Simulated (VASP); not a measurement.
# SnO in VASP: further runs, part 2 of 2

VASP 6.6.1. Earlier steps stand in the parts before.

### Step 5. Single point, PBE+D3(BJ)

File INCAR:

```
SYSTEM = SnO
PREC     = Accurate       ! precision mode
ENCUT    = 520            ! plane-wave cutoff, eV
EDIFF    = 1E-7           ! SCF threshold, eV
ISMEAR   = -1             ! smearing method
SIGMA    = 0.2232         ! smearing width, eV
LREAL    = Auto         
LASPH    = .True.         ! aspherical terms in the spheres
NELM     = 80             ! most SCF steps
ALGO     = Normal         ! electronic algorithm
ISIF     = 2              ! what is computed and relaxed
LWAVE    = .False.        ! write WAVECAR
LCHARG   = .False.        ! write CHGCAR
GGA      = PE             ! functional
IVDW     = 12             ! dispersion correction
NBANDS   = 105            ! bands
ISYM     = 0
```

File KPOINTS:

```
Automatic mesh
0
Gamma
  1 1 1
  0.25 0.25 0.25
```

File POSCAR:

```
SnO
1.0
    7.0683230000      0.2449290000     -0.0865600000
    0.2449290000      7.2262760000      0.0985570000
   -0.0865600000      0.0985570000      7.1778850000
Sn O
9 9
Direct
    0.3990680055      0.4456355427      0.9063612505
    0.9747665981      0.9200585459      0.8007183992
    0.2870807784      0.4550641162      0.3148806310
    0.1061170303      0.9689834465      0.3446232962
    0.9817563182      0.3594968138      0.0295281827
    0.6242963569      0.0315681172      1.0172163296
    0.7390718277      0.7041331972      0.1615415686
    0.4725534944      0.8057570844      0.6423984544
    0.8321043527      0.4949105871      0.6137972467
    0.9426069435      0.0824780997      0.0635237626
    0.1559997481      0.8666802364      0.6292251735
    0.5568612411      0.5477721875      0.6279160401
    0.8879469392      0.4807787428      0.3205571804
    0.2788290578      0.1601551406      0.4265189583
    0.9277460764      0.2474105874      0.7634352814
    0.8660695250      0.8060318495      0.4117804753
    0.1276862572      0.5101295630      0.7715830893
    0.1806043973      0.7914675372      0.1450620135
```

Potentials or basis: VASP PAW PBE potentials, release 64 (Sn_d, O).

Run with:

```sh
$ cat potpaw_PBE.64/Sn_d/POTCAR potpaw_PBE.64/O/POTCAR > POTCAR
$ mpirun -np 1 vasp_std > vasp.out
```

OUTCAR:

```text
SYSTEM = SnO
   PREC = Accurate
   ENCUT = 520
   EDIFF = 1E-7
   ISMEAR = -1
   LREAL = Auto
   LASPH = .True.
   NELM = 80
   ISIF = 2
   GGA = PE
   IVDW = 12
   ISYM = 0
 IVDW          = 12

 ion  position               nearest neighbor table
   1  0.399  0.446  0.906-  17 2.15  12 2.43   3 3.06   5 3.20   8 3.26   6 3.36   7 3.64
   2  0.975  0.920  0.801-  11 1.83  10 2.26  15 2.37   6 3.03   4 3.44   7 3.50   9 3.58   5 3.62

   3  0.287  0.455  0.315-  14 2.26  18 2.74  13 2.82   1 3.06   5 3.07
   4  0.106  0.969  0.345-  14 2.00  18 2.01  11 2.17  16 2.19  10 2.40   2 3.44   8 3.44   7 3.58
                             5 3.62
   5  0.982  0.359  0.030-  10 2.05  15 2.13  13 2.38  17 2.41   3 3.07   7 3.11   1 3.20   9 3.25
                             6 3.58   4 3.62   2 3.62
   6  0.624  0.032  0.017-  10 2.32   7 2.63   2 3.03   1 3.36   8 3.38   5 3.58
   7  0.739  0.704  0.162-  13 2.15  16 2.16   6 2.63   5 3.11   2 3.50   9 3.57   4 3.58   1 3.64

   8  0.473  0.806  0.642-  12 1.93  11 2.25   1 3.26   9 3.29   6 3.38   4 3.44
   9  0.832  0.495  0.614-  12 1.96  15 2.12  13 2.15  17 2.36  16 2.67   5 3.25   8 3.29   7 3.57
                             2 3.58
  10  0.943  0.082  0.064-   5 2.05   2 2.26   6 2.32   4 2.40
[... 173 lines left out ...]
      3     -16.8638      2.00000
      4     -16.7351      2.00000
      5     -16.7038      2.00000
      6     -16.6922      2.00000
[... 94 lines left out ...]
    101       8.7391      0.00000
    102       8.9553      0.00000
 [bands above 102 left out]

------------------------ aborting loop because EDIFF is reached ----------------------------------------

 Edisp (eV)   -3.64593

 E8    (eV) :    -1.5796

  FORCE on cell =-STRESS in cart. coord.  units (eV):
  Direction    XX          YY          ZZ          XY          YZ          ZX
  --------------------------------------------------------------------------------------
  -------------------------------------------------------------------------------------
  Total       1.68289    10.92948    -1.36993    -4.15890    -1.17168    -6.65509
  in kB       7.36546    47.83478    -5.99576   -18.20214    -5.12805   -29.12713
  external pressure =       16.40 kB  Pullay stress =        0.00 kB

 VOLUME and BASIS-vectors are now :
 -----------------------------------------------------------------------------
  energy-cutoff  :      520.00
  volume of cell :      366.07
      direct lattice vectors                 reciprocal lattice vectors
     7.068323000  0.244929000 -0.086560000     0.141665230 -0.004825836  0.001774640
     0.244929000  7.226276000  0.098557000    -0.004825836  0.138574177 -0.001960909
    -0.086560000  0.098557000  7.177885000     0.001774640 -0.001960909  0.139365130

 POSITION                                       TOTAL-FORCE (eV/Angst)
 -----------------------------------------------------------------------------------
      2.85144      3.40736      6.51513        -0.524327     -0.102275     -0.391139
      7.04600      6.96626      5.75377        -3.399906      0.577914      3.143733
      2.11338      3.38977      2.28018        -0.661833     -0.545574      0.339437
      0.95757      7.06210      2.55998        -1.025939     -1.077622     -0.942606
      7.02487      2.84119      0.16240         0.675828      0.914372     -0.629518
      4.41897      0.38272      0.07265        -1.087011      1.946632     -0.975475
[... 10 lines left out ...]
      0.96069      3.79366      5.57756         1.014809      0.628753      0.495534
      1.45787      5.77790      1.10361         0.310511     -0.457095      0.017048
 -----------------------------------------------------------------------------------
    total drift:                               -0.001958     -0.045420      0.011357

  FREE ENERGIE OF THE ION-ELECTRON SYSTEM (eV)
  ---------------------------------------------------
  free  energy   TOTEN  =       -93.6447096109 eV

  energy  without entropy=      -92.6392548229  energy(sigma->0) =      -93.14198222
```

stdout:

```text
POSCAR found type information on POSCAR SnO
 POSCAR found :  2 types and      18 ions
 scaLAPACK will be used
 LDA part: xc-table for (Slater+PW92), standard interpolation
 POSCAR, INCAR and KPOINTS ok, starting setup
 FFT: planning ... GRIDC
 FFT: planning ... GRID_SOFT
 FFT: planning ... GRID
 WAVECAR not read
 entering main loop
```

Wall time 68 s (1 thread of Intel Xeon 6975P-C (Granite Rapids), shared host); peak memory 0.37 GiB.

Results:

* Free energy: -93.6447 eV
* Pressure: 1.6 GPa
* Largest force: 4.729 eV/Å
* Dispersion energy per atom: -0.203 eV

Forces in eV/Å, atoms in the order of the input:
```
Sn  -0.524 -0.102 -0.391
Sn  -3.400  0.578  3.144
Sn  -0.662 -0.546  0.339
Sn  -1.026 -1.078 -0.943
Sn   0.676  0.914 -0.630
Sn  -1.087  1.947 -0.975
Sn   1.025 -1.932  1.548
Sn  -0.798  4.281  0.015
Sn   4.050 -0.597 -1.031
O   -0.197 -0.215  1.816
O    3.957 -0.574 -2.526
O   -1.280 -2.792  0.185
O   -0.275 -1.503  0.930
O   -0.206  0.726 -0.901
O   -1.501 -0.958 -0.976
O   -0.077  1.679 -0.117
O    1.015  0.629  0.496
O    0.311 -0.457  0.017
```

Caveat: the k points lie up to 0.89 Å⁻¹ apart, too coarse for converged energies, forces and pressures; the atoms stand as in a frame of molecular dynamics; spin-orbit coupling is left out, which moves the levels of the heavy elements.

### Step 6. Single point, PBE+D3(BJ)

File INCAR:

```
ALGO     = Normal         # electronic algorithm
EDIFF    = 1E-7           # SCF threshold, eV
ENCUT    = 520            # plane-wave cutoff, eV
GGA      = PE             # functional
ISIF     = 2              # what is computed and relaxed
ISMEAR   = -1             # smearing method
ISYM     = 0            
IVDW     = 12             # dispersion correction
LASPH    = T              # aspherical terms in the spheres
LCHARG   = F              # write CHGCAR
LREAL    = Auto         
LWAVE    = F              # write WAVECAR
NBANDS   = 105            # bands
NELM     = 60             # most SCF steps
PREC     = Accurate       # precision mode
SIGMA    = 0.2232         # smearing width, eV
```

KPOINTS is that of step 5.

File POSCAR:

```
SnO
1.0
    7.0683230000      0.2449290000     -0.0865600000
    0.2449290000      7.2262760000      0.0985570000
   -0.0865600000      0.0985570000      7.1778850000
Sn O
9 9
Direct
    0.3757086521      0.4326921730      0.8689691321
    0.9452343591      0.9803429279      0.8510417523
    0.2842350919      0.4368107679      0.3861259453
    0.0954279721      0.9467241209      0.3570231281
    0.9908392021      0.3572481105      0.0242022182
    0.5880098094      0.0597344471      1.0842532140
    0.7680659540      0.6191659078      0.1987746606
    0.5262739930      0.8872731898      0.6129679276
    0.8813508429      0.4923788526      0.6247261340
    0.8561562210      0.1211839365      0.2192025029
    0.1493449758      1.0353211959      0.6230442742
    0.3924848208      0.6072540553      0.5878190230
    1.0032635568      0.3775317101      0.4131855137
    0.2886826083      0.1650078704      0.2170301817
    0.6997639206      0.2386579423      0.8042590755
    0.8251326494      0.7872472731      0.3824488345
    0.0919222865      0.5518591279      0.7812351707
    0.2694080855      0.7404652220      0.3036018177
```

Potentials or basis: VASP PAW PBE potentials, release 64 (Sn_d, O).

Run with:

```sh
$ cat potpaw_PBE.64/Sn_d/POTCAR potpaw_PBE.64/O/POTCAR > POTCAR
$ mpirun -np 1 vasp_std > vasp.out
```

Wall time 61 s (1 thread of Intel Xeon 6975P-C (Granite Rapids), shared host); peak memory 0.37 GiB.

It converged, with:

```
Free energy                : -94.2648 eV
Pressure                   : -0.5 GPa
Largest force              : 3.914 eV/Å
Dispersion energy per atom : -0.206 eV
```

Forces on the atoms (eV/Å):
```
Sn   0.759  0.928 -1.383
Sn   0.723  0.489 -1.102
Sn   0.880  0.541 -0.801
Sn  -1.428  2.540 -0.027
Sn   0.347 -2.226  0.605
Sn  -0.310 -0.165  0.371
Sn  -2.158 -1.207 -2.318
Sn  -0.459 -1.053 -0.333
Sn  -3.887  0.386  0.249
O    0.029 -0.147 -0.579
O   -0.293 -0.600 -0.041
O    1.339 -0.367  2.442
O    0.818  0.384 -0.813
O    0.052 -0.168  0.349
O    0.722 -0.423  0.843
O    1.465  1.762  2.597
O    1.378  0.366  1.545
O    0.022 -1.038 -1.605
```

Stress tensor (GPa, compression positive):
```
-1.84 -1.71  0.02
-1.71 -3.00  2.41
 0.02  2.41  3.37
```

Levels at points of the mesh, in eV from the Fermi level:
| k point | band 86 | band 87 | band 88 | band 89 | band 90 | band 91 | band 92 | band 93 | band 94 | band 95 |
| --- | --- | --- | --- | --- | --- | --- | --- | --- | --- | --- |
| (0.25, 0.25, 0.25) | -1.68 | -1.36 | -0.88 | -0.45 | -0.22 | 0.29 | 0.37 | 0.75 | 1.09 | 1.45 |

Caveat: the k points lie up to 0.89 Å⁻¹ apart, too coarse for converged energies, forces and pressures; the atoms stand as in a frame of molecular dynamics; spin-orbit coupling is left out, which moves the levels of the heavy elements.

### Step 7. Overview

| cell | smearing | pressure (GPa) | largest force (eV/Å) |
| --- | --- | --- | --- |
| as given, atomic positions A | fermi-dirac 0.3102 eV | 3.0 | 7.78 |
| as given, atomic positions B | fermi-dirac 0.3102 eV | 3.4 | 4.97 |
| as given, atomic positions C | fermi-dirac 0.3102 eV | 5.9 | 7.28 |
| as given, atomic positions D | fermi-dirac 0.2232 eV | 1.6 | 4.73 |
| as given, atomic positions E | fermi-dirac 0.2232 eV | -0.5 | 3.91 |

Alike in all rows: task single point; level PBE+D3(BJ); potentials or basis VASP PAW PBE potentials, release 64 (Sn_d, O); no spin polarisation; k mesh 1 × 1 × 1, shifted; cutoff (eV) 520.

Caveats: all runs use coarse meshes; the atoms stand as in a frame of molecular dynamics; spin-orbit coupling is left out, which moves the levels of the heavy elements; so wide a smearing shifts energies and pressures (at least some runs).

Absolute energies hang on the potentials; compare differences alone.
